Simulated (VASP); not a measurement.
NbSiN3, 5 atoms in the cell. The structure is tetragonal, space group P4/mmm (No. 123). The conventional cell has a = 3.656 Å, b = 3.656 Å, c = 3.803 Å, α = 90.00°, β = 90.00°, γ = 90.00°. Nb (site symmetry 4/mmm) has 12 N at 2.58 to 2.64 Å as nearest neighbours. Around Si (site symmetry 4/mmm) lie 6 N at 1.83 to 1.90 Å. Around N (site symmetry 4/mmm) lie 2 Si at 1.90 Å. N (site symmetry mmm) has 2 Si at 1.83 Å as nearest neighbours. The cell was built by a generator and needn't be a form met in nature.

```yaml
Program: VASP 6.6.1
Task: relaxation of cell and atoms
Functional: PBE
Potentials_or_basis: VASP PAW PBE potentials, release 64 (Nb_sv, Si, N)
Cutoff: 520 eV
k_mesh: 4 × 4 × 4
Occupations: gaussian, width 0.15 eV
Spin: no spin polarisation
Further_INCAR_settings: PREC = Normal; ALGO = Fast; EDIFF = 0.0001; IBRION = 2; EDIFFG = -0.08; NSW = 24; ISIF = 3
```

Potentials or basis: VASP PAW PBE potentials, release 64 (Nb_sv, Si, N).

Command:

```bash
$ cat potpaw_PBE.64/Nb_sv/POTCAR potpaw_PBE.64/Si/POTCAR potpaw_PBE.64/N/POTCAR > POTCAR
$ mpirun -np 1 vasp_std > vasp.out
```

Hardware: 1 thread of Intel(R) Xeon(R) Platinum 8259CL CPU @ 2.50GHz (Skylake/Cascade Lake), on a shared host.

**Question.** How long does it take, and how much memory?

**Answer.** It took 58 s on 1 thread of Intel(R) Xeon(R) Platinum 8259CL CPU @ 2.50GHz (Skylake/Cascade Lake) (shared host), peak memory 0.14 GiB. Counts: scf iterations 79, k points 18, ion steps 7.
